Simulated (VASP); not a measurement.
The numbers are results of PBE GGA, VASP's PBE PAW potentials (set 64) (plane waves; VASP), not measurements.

A VASP calculation is set up with these files.

File KPOINTS:
```
Automatic mesh
0
Gamma
6 6 6
0 0 0
```

File POSCAR:
```
KBr
1
    0.0000000000     3.3506392258     3.3506392258
    3.3506392258     0.0000000000     3.3506392258
    3.3506392258     3.3506392258     0.0000000000
K Br
1 1
Direct
  0.0000000000   0.0000000000   0.0000000000
  0.5000000000   0.5000000000   0.5000000000
```

### INCAR
```
! general
SYSTEM   =  KBr
PREC     =  Accurate
ENCUT    =  480
LREAL    =  F
LASPH    =  T

! electronic loop
EDIFF    =  1E-7
NELM     =  100
ALGO     =  Normal
LMAXMIX  =  4

! smearing
ISMEAR   =  0
SIGMA    =  0.05

! functional
GGA      =  PE

! ions
IBRION   =  2
NSW      =  40
ISIF     =  3
EDIFFG   =  -0.01
PSTRESS  =  300

! output
LWAVE    =  F
LCHARG   =  F
```

POTCAR, in this order: K_sv Br (PBE.64 set). Program: vasp_std.

What VASP printed:

**OSZICAR**
```
...
DAV:   4    -0.452852727520E+01   -0.87340E-06   -0.40480E-07   464   0.735E-03    0.432E-03
DAV:   5    -0.452852779127E+01   -0.51606E-06   -0.48043E-07   608   0.419E-03    0.697E-04
DAV:   6    -0.452852785248E+01   -0.61216E-07   -0.43001E-09   196   0.563E-04
   7 F= 0.35835737E+01 E0= 0.35835737E+01  d E =-.164190E-03
       N       E                     dE             d eps       ncg     rms          rms(c)
DAV:   1    -0.451680938117E+01    0.11718E-01   -0.48365E-03   464   0.755E-01    0.817E-02
DAV:   2    -0.451666312854E+01    0.14625E-03   -0.35057E-04   480   0.197E-01    0.459E-02
DAV:   3    -0.451661626978E+01    0.46859E-04   -0.16430E-04   644   0.116E-01    0.340E-02
DAV:   4    -0.451662017537E+01   -0.39056E-05   -0.37082E-06   476   0.223E-02    0.130E-02
DAV:   5    -0.451662197098E+01   -0.17956E-05   -0.42769E-06   620   0.126E-02    0.209E-03
DAV:   6    -0.451662217605E+01   -0.20507E-06   -0.38595E-08   288   0.169E-03    0.130E-03
DAV:   7    -0.451662243432E+01   -0.25828E-06   -0.18544E-08   216   0.165E-03    0.160E-04
DAV:   8    -0.451662241744E+01    0.16887E-07   -0.21928E-09   196   0.705E-04
   8 F= 0.35831318E+01 E0= 0.35831318E+01  d E =-.606094E-03
       N       E                     dE             d eps       ncg     rms          rms(c)
DAV:   1    -0.451643379041E+01    0.18864E-03   -0.12090E-06   384   0.120E-02    0.131E-03
DAV:   2    -0.451643371585E+01    0.74560E-07   -0.77486E-08   196   0.312E-03
   9 F= 0.35831255E+01 E0= 0.35831255E+01  d E =-.632842E-05
       N       E                     dE             d eps       ncg     rms          rms(c)
DAV:   1    -0.451586801119E+01    0.56578E-03   -0.98322E-06   484   0.343E-02    0.383E-03
DAV:   2    -0.451586758600E+01    0.42519E-06   -0.74972E-07   444   0.927E-03    0.233E-03
DAV:   3    -0.451586746332E+01    0.12267E-06   -0.36372E-07   488   0.553E-03    0.169E-03
DAV:   4    -0.451586757316E+01   -0.10984E-06   -0.23717E-08   200   0.146E-03    0.516E-04
DAV:   5    -0.451586762951E+01   -0.56349E-07   -0.18149E-08   192   0.926E-04
  10 F= 0.35831065E+01 E0= 0.35831065E+01  d E =-.253133E-04
       N       E                     dE             d eps       ncg     rms          rms(c)
DAV:   1    -0.451473662264E+01    0.11310E-02   -0.43197E-05   440   0.716E-02    0.766E-03
DAV:   2    -0.451473516152E+01    0.14611E-05   -0.30323E-06   480   0.184E-02    0.431E-03
DAV:   3    -0.451473468791E+01    0.47361E-06   -0.14728E-06   636   0.110E-02    0.321E-03
DAV:   4    -0.451473489310E+01   -0.20519E-06   -0.29938E-08   276   0.210E-03    0.116E-03
DAV:   5    -0.451473502155E+01   -0.12845E-06   -0.26052E-08   204   0.138E-03    0.255E-04
DAV:   6    -0.451473505457E+01   -0.33023E-07   -0.10695E-08   192   0.671E-04
  11 F= 0.35830690E+01 E0= 0.35830690E+01  d E =-.627964E-04
       N       E                     dE             d eps       ncg     rms          rms(c)
DAV:   1    -0.451247465919E+01    0.22604E-02   -0.17319E-04   460   0.143E-01    0.154E-02
DAV:   2    -0.451246914007E+01    0.55191E-05   -0.12428E-05   472   0.371E-02    0.869E-03
DAV:   3    -0.451246734990E+01    0.17902E-05   -0.59262E-06   648   0.220E-02    0.645E-03
DAV:   4    -0.451246779434E+01   -0.44445E-06   -0.12123E-07   352   0.423E-03    0.233E-03
DAV:   5    -0.451246805500E+01   -0.26066E-06   -0.11540E-07   316   0.272E-03    0.497E-04
DAV:   6    -0.451246812488E+01   -0.69875E-07   -0.35628E-08   192   0.124E-03
  12 F= 0.35829961E+01 E0= 0.35829961E+01  d E =-.135644E-03
       N       E                     dE             d eps       ncg     rms          rms(c)
DAV:   1    -0.450795376503E+01    0.45143E-02   -0.69339E-04   460   0.286E-01    0.308E-02
DAV:   2    -0.450793241170E+01    0.21353E-04   -0.49708E-05   476   0.743E-02    0.173E-02
DAV:   3    -0.450792556943E+01    0.68423E-05   -0.23468E-05   644   0.440E-02    0.129E-02
DAV:   4    -0.450792660183E+01   -0.10324E-05   -0.52804E-07   476   0.840E-03    0.493E-03
DAV:   5    -0.450792720044E+01   -0.59861E-06   -0.62458E-07   612   0.481E-03    0.798E-04
DAV:   6    -0.450792726997E+01   -0.69527E-07   -0.56195E-09   200   0.643E-04
  13 F= 0.35828588E+01 E0= 0.35828588E+01  d E =-.272993E-03
       N       E                     dE             d eps       ncg     rms          rms(c)
DAV:   1    -0.449892535745E+01    0.90018E-02   -0.27867E-03   460   0.573E-01    0.620E-02
DAV:   2    -0.449884080710E+01    0.84550E-04   -0.20197E-04   476   0.150E-01    0.350E-02
DAV:   3    -0.449881363665E+01    0.27170E-04   -0.94643E-05   644   0.884E-02    0.258E-02
DAV:   4    -0.449881625291E+01   -0.26163E-05   -0.21402E-06   476   0.170E-02    0.987E-03
DAV:   5    -0.449881754397E+01   -0.12911E-05   -0.24706E-06   616   0.955E-03    0.159E-03
DAV:   6    -0.449881769331E+01   -0.14934E-06   -0.22255E-08   272   0.128E-03    0.991E-04
DAV:   7    -0.449881788912E+01   -0.19581E-06   -0.10694E-08   204   0.126E-03    0.121E-04
DAV:   8    -0.449881787604E+01    0.13084E-07   -0.12612E-09   192   0.533E-04
  14 F= 0.35826172E+01 E0= 0.35826172E+01  d E =-.514598E-03
       N       E                     dE             d eps       ncg     rms          rms(c)
DAV:   1    -0.448091845768E+01    0.17899E-01   -0.11151E-02   468   0.115E+00    0.124E-01
DAV:   2    -0.448058332355E+01    0.33513E-03   -0.80752E-04   476   0.300E-01    0.700E-02
DAV:   3    -0.448047598370E+01    0.10734E-03   -0.38038E-04   652   0.177E-01    0.516E-02
DAV:   4    -0.448048343164E+01   -0.74479E-05   -0.86478E-06   468   0.343E-02    0.197E-02
DAV:   5    -0.448048647186E+01   -0.30402E-05   -0.97278E-06   620   0.190E-02    0.318E-03
DAV:   6    -0.448048681254E+01   -0.34069E-06   -0.94519E-08   376   0.255E-03    0.198E-03
DAV:   7    -0.448048722255E+01   -0.41001E-06   -0.36142E-08   248   0.237E-03    0.266E-04
DAV:   8    -0.448048717479E+01    0.47763E-07   -0.41962E-09   208   0.979E-04
  15 F= 0.35822675E+01 E0= 0.35822675E+01  d E =-.864275E-03
       N       E                     dE             d eps       ncg     rms          rms(c)
DAV:   1    -0.444510752694E+01    0.35380E-01   -0.44708E-02   468   0.230E+00    0.249E-01
DAV:   2    -0.444377148510E+01    0.13360E-02   -0.32300E-03   476   0.601E-01    0.140E-01
DAV:   3    -0.444334440541E+01    0.42708E-03   -0.15384E-03   652   0.357E-01    0.103E-01
DAV:   4    -0.444336811150E+01   -0.23706E-04   -0.35441E-05   464   0.699E-02    0.394E-02
DAV:   5    -0.444337608791E+01   -0.79764E-05   -0.37722E-05   620   0.374E-02    0.637E-03
DAV:   6    -0.444337695477E+01   -0.86686E-06   -0.38506E-07   424   0.506E-03    0.395E-03
DAV:   7    -0.444337782740E+01   -0.87263E-06   -0.12980E-07   340   0.452E-03    0.554E-04
DAV:   8    -0.444337772598E+01    0.10142E-06   -0.14389E-08   216   0.176E-03    0.597E-04
DAV:   9    -0.444337771534E+01    0.10642E-07   -0.27613E-09   204   0.401E-04
  16 F= 0.35821026E+01 E0= 0.35821026E+01  d E =-.102917E-02
       N       E                     dE             d eps       ncg     rms          rms(c)
DAV:   1    -0.445375244376E+01   -0.10375E-01   -0.33633E-03   464   0.631E-01    0.681E-02
DAV:   2    -0.445365427033E+01    0.98173E-04   -0.24438E-04   472   0.165E-01    0.387E-02
DAV:   3    -0.445362282359E+01    0.31447E-04   -0.11353E-04   652   0.970E-02    0.286E-02
DAV:   4    -0.445362252416E+01    0.29944E-06   -0.25494E-06   468   0.185E-02    0.110E-02
DAV:   5    -0.445362160201E+01    0.92215E-06   -0.30530E-06   624   0.106E-02    0.175E-03
DAV:   6    -0.445362148083E+01    0.12118E-06   -0.27060E-08   276   0.141E-03    0.111E-03
DAV:   7    -0.445362127256E+01    0.20826E-06   -0.12949E-08   208   0.139E-03    0.135E-04
DAV:   8    -0.445362128738E+01   -0.14815E-07   -0.14898E-09   192   0.577E-04
  17 F= 0.35820765E+01 E0= 0.35820765E+01  d E =-.105532E-02
```

**OUTCAR**
```
------------------------ aborting loop because EDIFF is reached ----------------------------------------
  FORCE on cell =-STRESS in cart. coord.  units (eV):
  Direction    XX          YY          ZZ          XY          YZ          ZX
  --------------------------------------------------------------------------------------
  Total        8.0354240      8.0354240      8.0354240      0.0000000      0.0000000      0.0000000
  in kB      299.9897810    299.9897810    299.9897810      0.0000000      0.0000000      0.0000000
  external PRESSURE =      -0.0102190 kB  Pullay stress =     300.0000000 kB
  volume of cell :       42.92
      direct lattice vectors                 reciprocal lattice vectors
     0.000000000  2.778823578  2.778823578    -0.179932258  0.179932258  0.179932258
     2.778823578  0.000000000  2.778823578     0.179932258 -0.179932258  0.179932258
     2.778823578  2.778823578  0.000000000     0.179932258  0.179932258 -0.179932258
  FREE ENERGIE OF THE ION-ELECTRON SYSTEM (eV)
  ---------------------------------------------------
  free  energy   TOTEN  =        -4.4536212874 eV

  energy  without entropy=       -4.4536212874  energy(sigma->0) =       -4.45362129
  enthalpy is  TOTEN    =         3.5820764671 eV   P V=        8.0356977545

 reached required accuracy - stopping structural energy minimisation
```
(Selected blocks of OUTCAR.)

CONTCAR:
```
KBr
   1.00000000000000
     0.0000000000000000    2.7788235777244625    2.7788235777244625
     2.7788235777244630    0.0000000000000000    2.7788235777244625
     2.7788235777244630    2.7788235777244625    0.0000000000000000
  K               Br
     1     1
Direct
     0.0000000000000000    0.0000000000000000    0.0000000000000000
     0.5000000000000000    0.5000000000000000    0.5000000000000000
```

### OUTCAR
```
 val. band max:        1.3255973751   @ k =   0.0000   0.0000   0.0000

 cond. band min:       5.8284080417   @ k =   0.5000   0.5000   0.0000


 Fermi energy:         1.6409170367

 k-point     1 :       0.0000    0.0000    0.0000
  band No.  band energies     occupation
      1     -25.9229      2.00000
      2     -12.0065      2.00000
      3      -9.4147      2.00000
      4      -9.4147      2.00000
      5      -9.4147      2.00000
      6       1.3256      2.00000
      7       1.3256      2.00000
      8       1.3256      2.00000
      9       7.7099      0.00000
     10       8.3859      0.00000
     11       8.3859      0.00000
     12       8.3859      0.00000

 k-point     2 :       0.1667    0.0000    0.0000
  band No.  band energies     occupation
      1     -25.9022      2.00000
      2     -12.2125      2.00000
      3      -9.4172      2.00000
      4      -9.4172      2.00000
      5      -9.1445      2.00000
      6       0.4891      2.00000
      7       0.9931      2.00000
      8       0.9931      2.00000
      9       8.1232      0.00000
     10       8.9210      0.00000
     11       8.9210      0.00000
     12       9.0389      0.00000

 k-point     3 :       0.3333    0.0000    0.0000
  band No.  band energies     occupation
      1     -25.8603      2.00000
      2     -12.5508      2.00000
      3      -9.4216      2.00000
      4      -9.4216      2.00000
      5      -8.6583      2.00000
      6      -0.7895      2.00000
      7       0.4323      2.00000
      8       0.4323      2.00000
      9       8.3621      0.00000
     10      10.3658      0.00000
     11      10.3658      0.00000
     12      10.9184      0.00000

 k-point     4 :       0.5000    0.0000    0.0000
  band No.  band energies     occupation
      1     -25.8391      2.00000
      2     -12.6967      2.00000
      3      -9.4234      2.00000
      4      -9.4234      2.00000
      5      -8.4253      2.00000
      6      -1.3338      2.00000
...
```

Energy and stress use the plane-wave basis of the starting cell.

The compound is KBr in the rock salt structure. This run relaxes it under an external pressure of 30 GPa. Real KBr has the CsCl structure at this pressure, so the compressed rock salt cell is hypothetical. Symmetry was kept, so distortions that lower it aren't found.
